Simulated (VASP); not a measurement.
# Ca2ZrN2 (P-6m2) in VASP: further runs, part 2 of 2

VASP 6.6.1. The steps go on from the part before.

**3. Relaxation of cell and atoms, PBE**

This run uses another cell than the first one, of 14.60 Å³/atom, 0.759 times its volume.

The input, INCAR:

```
SYSTEM = Ca2ZrN2
ALGO = Fast ; EDIFF = 1E-4
EDIFFG = -0.08 ; ENCUT = 520
GGA = PE ; IBRION = 2
ISIF = 3 ; ISMEAR = 0
KPAR = 2 ; LASPH = .TRUE.
LCHARG = .FALSE. ; LREAL = .FALSE.
LWAVE = .FALSE. ; NELM = 60
NSW = 24 ; PREC = Normal
SIGMA = 0.15
```

The input, KPOINTS:

```
k-points
0
G
  5 5 5
  0 0 0
```

The input, POSCAR:

```
Ca2ZrN2
1.0
   -1.7980888200      1.7980888200      5.6438085600
    1.7980888200     -1.7980888200      5.6438085600
    1.7980888200      1.7980888200     -5.6438085600
Ca Zr N
2 1 2
Direct
    0.3529999900      0.3529999900      0.0000000000
    0.6470000100      0.6470000100      0.0000000000
    0.0000000000      0.0000000000      0.0000000000
    0.5000000000      0.0000000000      0.5000000000
    0.0000000000      0.5000000000      0.5000000000
```

Potentials or basis: VASP PAW PBE potentials, release 64 (Ca_sv, Zr_sv, N).

On the command line:

```console
$ cat potpaw_PBE.64/Ca_sv/POTCAR potpaw_PBE.64/Zr_sv/POTCAR potpaw_PBE.64/N/POTCAR > POTCAR
$ mpirun -np 2 vasp_std > vasp.out
```

It took 3.3 min on 2 MPI ranks of Intel Xeon Platinum 8488C (Sapphire Rapids), shared host; peak memory 0.23 GiB.

It converged, with:

```
Free energy                            : -33.5630 eV
Relaxed volume                         : 19.95 Å³/atom
Relaxed cell                           : a = 6.222 Å, b = 6.222 Å, c = 6.222 Å, α = 139.73°, β = 139.73°, γ = 58.27°
Space group after relaxing (to 0.05 Å) : I4/mmm (No. 139)
Energy gained by relaxing              : 1534.3 meV/atom
Ionic steps                            : 13
Pressure after relaxing                : 0.3 GPa
Largest force after relaxing           : 0.067 eV/Å
Band gap on the k mesh                 : 0.67 eV, indirect (least direct gap 0.76 eV)
```

Forces in eV/Å, atoms in the order of the input:
```
Ca   0.000  0.000  0.067
Ca   0.000  0.000 -0.067
Zr   0.000  0.000  0.000
N    0.000  0.000  0.000
N    0.000  0.000  0.000
```

Stress tensor (GPa, compression positive):
```
0.31 0.00 0.00
0.00 0.31 0.00
0.00 0.00 0.39
```

The path:
```tsv
step	energy change (eV)	largest force (eV/Å)	pressure (GPa)	volume (Å³)
1	0.0000	0.4547	72.64	72.99
2	20.8196	1.0741	-16.82	162.70
3	-4.8869	1.9306	-18.72	131.65
4	-6.8181	2.0648	-9.47	112.57
5	-7.0494	2.0118	-1.29	103.75
6	-7.0537	2.0209	-2.42	104.85
7	-7.5282	1.2043	-2.13	101.98
8	-7.6516	0.2457	-1.66	99.87
9	-7.6519	0.1788	-1.65	99.76
10	-7.6453	0.0211	2.87	96.65
11	-7.6634	0.0966	0.30	98.38
12	-7.6663	0.0911	0.32	98.73
13	-7.6716	0.0667	0.34	99.75
```

Final structure:
```
CELL_PARAMETERS angstrom
-2.14208 2.14208 5.43497
2.14208 -2.14208 5.43497
2.14208 2.14208 -5.43497
ATOMIC_POSITIONS crystal
Ca 0.36937 0.36937 0.00000
Ca 0.63063 0.63063 0.00000
Zr 0.00000 0.00000 0.00000
N 0.50000 0.00000 0.50000
N 0.00000 0.50000 0.50000
```

Levels at points of the mesh, in eV from the valence-band top:
| k point | band 19 | band 20 | band 21 | band 22 | band 23 | band 24 |
| --- | --- | --- | --- | --- | --- | --- |
| (0.00, 0.00, 0.00) | -1.94 | -0.02 | -0.02 | 1.18 | 1.67 | 1.67 |

Caveat: the k mesh is coarse (spacing up to 0.49 Å⁻¹), so the values aren't converged; the volume moved by over 15 % at a fixed basis, so the end points are rough; an odd mesh through Γ misses points on the zone boundary, where band edges often lie; the relaxation stopped at a loose force limit of 0.08 eV/Å, so its end isn't a converged minimum. PBE gaps usually lie below the measured ones, often by a third to a half.

**4. Relaxation of cell and atoms, PBE**

This run uses another cell than the first one, of 17.35 Å³/atom, 0.902 times its volume.

INCAR is that of step 3.

KPOINTS is that of step 3.

The input, POSCAR:

```
Ca2ZrN2
1.0
   -1.8847882700      1.8847882700      6.1033860300
    1.8847882700     -1.8847882700      6.1033860300
    1.8847882700      1.8847882700     -6.1033860300
Ca Zr N
2 1 2
Direct
    0.3568710100      0.3568710100      0.0000000000
    0.6529420000      0.6529420000      0.0000000000
    0.0059100000      0.0059100000      0.0000000000
    0.8651484800      0.8651484800      0.0000000000
    0.1468255100      0.1468255100      0.0000000000
```

On the command line:

```console
$ cat potpaw_PBE.64/Ca_sv/POTCAR potpaw_PBE.64/Zr_sv/POTCAR potpaw_PBE.64/N/POTCAR > POTCAR
$ mpirun -np 2 vasp_std > vasp.out
```

Run time: 4.9 min. Hardware: 2 MPI ranks of Intel Xeon Platinum 8488C (Sapphire Rapids), shared host; peak memory 0.28 GiB.

Results (log left out):

| Item | Value |
| --- | --- |
| Free energy | -33.3860 eV |
| Relaxed volume | 17.65 Å³/atom |
| Relaxed cell | a = 7.486 Å, b = 7.486 Å, c = 7.486 Å, α = 152.67°, β = 152.67°, γ = 39.03° |
| Space group after relaxing (to 0.05 Å) | I4/mmm (No. 139) |
| Energy gained by relaxing | 871.1 meV/atom |
| Ionic steps | 17 |
| Pressure after relaxing | -0.1 GPa |
| Largest force after relaxing | 0.075 eV/Å |
| Band gap on the k mesh | none (metal or under the smearing width) |

Forces in eV/Å, atoms in the order of the input:
```
Ca   0.000  0.000  0.028
Ca   0.000  0.000 -0.047
Zr   0.000  0.000  0.075
N    0.000  0.000 -0.035
N    0.000  0.000 -0.021
```

Step by step:
```csv
step,energy change (eV),largest force (eV/Å),pressure (GPa),volume (Å³)
1,0.0000,10.9878,24.64,86.73
2,2.8592,2.6818,-14.74,119.66
3,0.5070,3.4183,-15.30,110.90
4,-1.3581,3.7181,-13.44,104.25
5,-3.2342,2.3975,-5.54,95.53
6,-3.2583,2.2708,2.95,91.36
7,-3.3636,2.3709,-2.09,93.54
8,-3.3671,2.3548,-1.38,93.19
9,-3.8626,1.6450,-1.63,91.99
10,-4.2986,0.8007,-1.57,89.74
11,-4.3069,0.7717,-1.49,89.32
12,-4.3041,0.5437,3.18,86.66
13,-4.3302,0.2802,0.81,87.99
14,-4.3509,0.1697,0.15,88.35
15,-4.3537,0.1817,-0.25,88.59
16,-4.3539,0.1649,-0.20,88.55
17,-4.3556,0.0753,-0.12,88.26
```

Final structure:
```
CELL_PARAMETERS angstrom
-1.76836 1.76836 7.05603
1.76836 -1.76836 7.05603
1.76836 1.76836 -7.05603
ATOMIC_POSITIONS crystal
Ca 0.33636 0.33636 0.00000
Ca 0.67479 0.67479 0.00000
Zr 0.00535 0.00535 0.00000
N 0.85824 0.85824 0.00000
N 0.15295 0.15295 0.00000
```

Levels at points of the mesh, in eV from the Fermi level:
```
           k point  band 19  band 20  band 21  band 22  band 23  band 24
(0.00, 0.00, 0.00)    -0.58    -0.29    -0.17    -0.17     2.49     3.28
```

Caveat: the k mesh is coarse (spacing up to 0.47 Å⁻¹), so the values aren't converged; the relaxation stopped at a loose force limit of 0.08 eV/Å, so its end isn't a converged minimum.

**5. Relaxation of cell and atoms, PBE**

This run uses another cell than the first one, of 19.41 Å³/atom, 1.009 times its volume.

INCAR is that of step 4.

The input, KPOINTS:

```
k-points
0
G
  4 4 2
  0 0 0
```

The input, POSCAR:

```
Ca2ZrN2
1.0
    4.0083502600      0.0000000000      0.0000000000
   -2.0041751300      3.4713331500      0.0000000000
    0.0000000000      0.0000000000      6.9734484500
Ca Zr N
2 1 2
Direct
    0.6666666700      0.3333333300      0.2264030000
    0.6666666700      0.3333333300      0.7735970000
    0.0000000000      0.0000000000      0.5000000000
    0.0000000000      0.0000000000      0.0000000000
    0.3333333300      0.6666666700      0.5000000000
```

On the command line:

```console
$ cat potpaw_PBE.64/Ca_sv/POTCAR potpaw_PBE.64/Zr_sv/POTCAR potpaw_PBE.64/N/POTCAR > POTCAR
$ mpirun -np 2 vasp_std > vasp.out
```

Run time: 73 s. Hardware: 2 MPI ranks of Intel Xeon Platinum 8488C (Sapphire Rapids), shared host; peak memory 0.16 GiB.

It converged, with:

```yaml
Free_energy: -32.3738 eV
Relaxed_volume: 19.90 Å³/atom
Relaxed_cell: a = 3.571 Å, b = 3.571 Å, c = 9.007 Å, α = 90.00°, β = 90.00°, γ = 120.00°
Space_group_after_relaxing_to_0.05_Å: P-6m2 (No. 187)
Energy_gained_by_relaxing: 750.5 meV/atom
Ionic_steps: 17
Pressure_after_relaxing: -0.2 GPa
Largest_force_after_relaxing: 0.018 eV/Å
Band_gap_on_the_k_mesh: 0.15 eV, indirect (least direct gap 0.29 eV)
```

Forces in eV/Å, atoms in the order of the input:
```
Ca   0.000  0.000 -0.018
Ca   0.000  0.000  0.018
Zr   0.000  0.000  0.000
N    0.000  0.000  0.000
N    0.000  0.000  0.000
```

Stress tensor (GPa, compression positive):
```
-0.06  0.00  0.00
 0.00 -0.06  0.00
 0.00  0.00 -0.38
```

Step by step:
```csv
step,energy change (eV),largest force (eV/Å),pressure (GPa),volume (Å³)
1,0.0000,3.3450,-7.65,97.03
2,-1.5536,2.6569,2.79,84.45
3,-1.7768,2.0306,12.22,78.72
4,-2.6772,0.2166,9.43,83.25
5,-2.6817,3.9268,9.70,88.01
6,-2.8192,2.0456,9.26,85.82
7,-3.6481,0.8766,-0.22,98.34
8,-3.6708,0.3533,-3.77,105.06
9,-3.6939,0.5721,-2.41,102.36
10,-3.7407,0.0973,0.91,99.23
11,-3.7467,0.2188,0.15,100.00
12,-3.7468,0.2234,0.16,100.05
13,-3.7329,0.3933,-1.30,101.20
14,-3.7467,0.2236,-0.01,100.09
15,-3.7497,0.1194,-0.26,100.12
16,-3.7511,0.0126,-0.55,100.17
17,-3.7526,0.0176,-0.17,99.49
```

Final structure:
```yaml
crystal:
  lattice:
    - [3.57142, 0.00000, 0.00000]
    - [-1.78571, 3.09294, 0.00000]
    - [0.00000, 0.00000, 9.00660]
  atoms:
    - { symbol: Ca, position: [0.66667, 0.33333, 0.14941] }
    - { symbol: Ca, position: [0.66667, 0.33333, 0.85059] }
    - { symbol: Zr, position: [0.00000, 0.00000, 0.50000] }
    - { symbol: N, position: [0.00000, 0.00000, 0.00000] }
    - { symbol: N, position: [0.33333, 0.66667, 0.50000] }
```

Levels at points of the mesh, in eV from the valence-band top:
```tsv
k point	band 18	band 19	band 20	band 21	band 22	band 23	band 24	band 25
(0.00, 0.00, 0.00)	-2.20	-2.15	-0.81	-0.81	1.88	2.03	2.19	2.19
(0.50, 0.00, 0.00)	-2.31	-1.41	-0.92	-0.24	0.94	1.30	1.49	2.46
(0.00, 0.00, 0.50)	-3.11	-0.85	-0.81	-0.81	0.59	2.18	2.18	2.71
(0.50, 0.00, 0.50)	-2.28	-1.51	-0.93	0.00	1.01	1.12	1.50	2.16
```

Caveat: the k mesh is coarse (spacing up to 0.45 Å⁻¹), so the values aren't converged; the relaxation stopped at a loose force limit of 0.08 eV/Å, so its end isn't a converged minimum.
